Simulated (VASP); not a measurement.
Given:

```
CELL_PARAMETERS angstrom
      1.47574     0.85202     5.16560
     -1.47574     0.85202     5.16560
      0.00000    -1.70404     5.16560
ATOMIC_POSITIONS crystal
  Na 0.50000 0.50000 0.50000
  Cr 0.00000 0.00000 0.00000
  O  0.26769 0.26769 0.26769
  O  0.73231 0.73231 0.73231
```

Level of theory: LDA (Ceperley-Alder, Perdew-Zunger), VASP's LDA PAW potentials (set 64) (plane waves; VASP). Settings: 520 eV cut-off, 10×10×10 Γ-centred mesh, tetrahedra with Blöchl corrections, potentials Na_pv Cr_pv O.

The cores are frozen, which limits the accuracy of field gradients. The run has a spin-polarised start. Other spin orders were not tried in this run.

Task: Give the principal components of the electric field gradient (V/Å²) and the asymmetry η at each nucleus.

Result: 
| atom | Vxx | Vyy | Vzz | η |
|---|---|---|---|---|
| Na1 | 5.9 | 5.9 | -11.7 | 0.00 |
| Cr2 | -8.0 | -8.0 | 16.1 | 0.00 |
| O3 | 7.6 | 7.6 | -15.3 | 0.00 |
| O4 | 7.6 | 7.6 | -15.3 | 0.00 |

The structure comes from a computed database's NaCrO2 entry (R-3m); how it stands against other phases isn't given here. It was relaxed first.
